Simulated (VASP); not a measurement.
ZrO2 (fluorite) is relaxed at rising pressure, each step from the one before. Symmetry mostly holds the structure type, and other phases were not tried. The k-mesh is the same at every pressure.

Data:

```
CELL_PARAMETERS angstrom
      0.00000     2.55806     2.55806
      2.55806     0.00000     2.55806
      2.55806     2.55806     0.00000
ATOMIC_POSITIONS crystal
  Zr 0.00000 0.00000 0.00000
  O  0.25000 0.25000 0.25000
  O  0.75000 0.75000 0.75000
```

All values below come from PBE GGA, VASP's PBE PAW potentials (set 64) (plane waves; VASP). Numerical set-up: 620 eV cut-off, 8×8×8 Γ-centred mesh, Gaussian smearing of 0.050 eV, potentials Zr_sv O.

Energy and stress use the plane-wave basis of the starting cell.

```
P (GPa)  V (Å³/atom)  H − H(0) (eV/atom)  space group  gap on the mesh (eV)  k-mesh
-------  -----------  ------------------  -----------  --------------------  ------
0              11.16               0.000        Fm-3m                  3.31   8×8×8
5              10.94               0.345        Fm-3m                  3.37   8×8×8
10             10.74               0.684        Fm-3m                  3.42   8×8×8
20             10.39               1.344        Fm-3m                  3.51   8×8×8
30             10.08               1.983        Fm-3m                  3.58   8×8×8
45              9.69               2.913        Fm-3m                  3.69   8×8×8
```

Pressures at which the relaxation failed are left out.

The compound is ZrO2 in the fluorite structure, the high-temperature cubic form, which is unstable at 0 K; the monoclinic form is the stable one at zero pressure, and denser orthorhombic forms take over under pressure.
